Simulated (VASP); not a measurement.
Calculation: PBE GGA, VASP's PBE PAW potentials (set 64) (plane waves; VASP).

Input for VASP

File KPOINTS:
```
Automatic mesh
0
Gamma
7 7 7
0.5 0.5 0.5
```

INCAR:
```
! general
SYSTEM =Pt
PREC   =Accurate
ENCUT  =300   ! plane-wave cut-off (eV)
LREAL  =.False.   ! projection in real space or not
LASPH  =.True.   ! aspherical one-centre terms

! electronic loop
EDIFF  =1E-6
NELM   =100   ! most electronic steps
ALGO   =Normal   ! blocked Davidson
LMAXMIX=6   ! l cut-off of mixed one-centre charges

! smearing
ISMEAR =1   ! Methfessel-Paxton
SIGMA  =0.2   ! width (eV)

! functional
GGA    =PE   ! PBE

! ions
ISIF   =2   ! forces and stress, cell fixed

! output
LWAVE  =.False.
LCHARG =.False.
```

File POSCAR:
```
Pt
1
    0.0000000000     1.9297780000     1.9297780000
    1.9297780000     0.0000000000     1.9297780000
    1.9297780000     1.9297780000     0.0000000000
Pt
1
Direct
  0.0000000000   0.0000000000   0.0000000000
```

POTCAR, in this order: Pt (PBE.64 set). Program: vasp_std.

What VASP printed:

File OSZICAR:
```
       N       E                     dE             d eps       ncg     rms          rms(c)
DAV:   1     0.126231802729E+02    0.12623E+02   -0.40997E+03  1072   0.637E+02
DAV:   2    -0.627832206056E+01   -0.18902E+02   -0.18429E+02   828   0.125E+02
DAV:   3    -0.637918460436E+01   -0.10086E+00   -0.99967E-01   959   0.915E+00
DAV:   4    -0.637954401031E+01   -0.35941E-03   -0.35933E-03   920   0.541E-01
DAV:   5    -0.637954653947E+01   -0.25292E-05   -0.25281E-05   930   0.399E-02    0.149E+01
DAV:   6    -0.606615569387E+01    0.31339E+00   -0.72363E-01   816   0.791E+00    0.795E+00
DAV:   7    -0.602038482564E+01    0.45771E-01   -0.17880E-01   830   0.383E+00    0.252E+00
DAV:   8    -0.601652831030E+01    0.38565E-02   -0.78092E-03   835   0.857E-01    0.507E-01
DAV:   9    -0.601638790327E+01    0.14041E-03   -0.10998E-04   832   0.110E-01    0.236E-02
DAV:  10    -0.601639352341E+01   -0.56201E-05   -0.29475E-06   965   0.135E-02    0.342E-03
DAV:  11    -0.601639345334E+01    0.70065E-07   -0.20200E-08   428   0.148E-03
   1 F= -.60163935E+01 E0= -.60160483E+01  d E =-.103546E-02
```

OUTCAR:
```
------------------------ aborting loop because EDIFF is reached ----------------------------------------
  FORCE on cell =-STRESS in cart. coord.  units (eV):
  Direction    XX          YY          ZZ          XY          YZ          ZX
  --------------------------------------------------------------------------------------
  Total        2.2257398      2.2257398      2.2257398      0.0000000      0.0000000     -0.0000000
  in kB      248.1035232    248.1035232    248.1035232      0.0000000      0.0000000     -0.0000000
  external PRESSURE =     248.1035232 kB  Pullay stress =       0.0000000 kB
  volume of cell :       14.37
      direct lattice vectors                 reciprocal lattice vectors
     0.000000000  1.929778000  1.929778000    -0.259097160  0.259097160  0.259097160
     1.929778000  0.000000000  1.929778000     0.259097160 -0.259097160  0.259097160
     1.929778000  1.929778000  0.000000000     0.259097160  0.259097160 -0.259097160
 POSITION                                       TOTAL-FORCE (eV/Angst)
 -----------------------------------------------------------------------------------
      0.00000      0.00000      0.00000         0.000000     -0.000000      0.000000
 -----------------------------------------------------------------------------------
    total drift:                                0.000000      0.000000     -0.000000
  FREE ENERGIE OF THE ION-ELECTRON SYSTEM (eV)
  ---------------------------------------------------
  free  energy   TOTEN  =        -6.0163934533 eV

  energy  without entropy=       -6.0153579924  energy(sigma->0) =       -6.01604830
```
(Selected blocks of OUTCAR.)

At this cut-off the stress carries a Pulay error, which pulls relaxed volumes low.

The structure is fcc Pt from a computed database's entry, with its cell scaled. It is compressed here, well below the equilibrium volume, hence the large positive pressure. The cell was not relaxed at this level. The k-mesh is coarse (spacing up to 0.40 per Å, 2π included), so the numbers may not be converged in it. The run is one of a series of settings (KPOINTS 7×7×7 Γ-centred mesh shifted by (0.5, 0.5, 0.5) against the base run), some of them coarse on purpose.
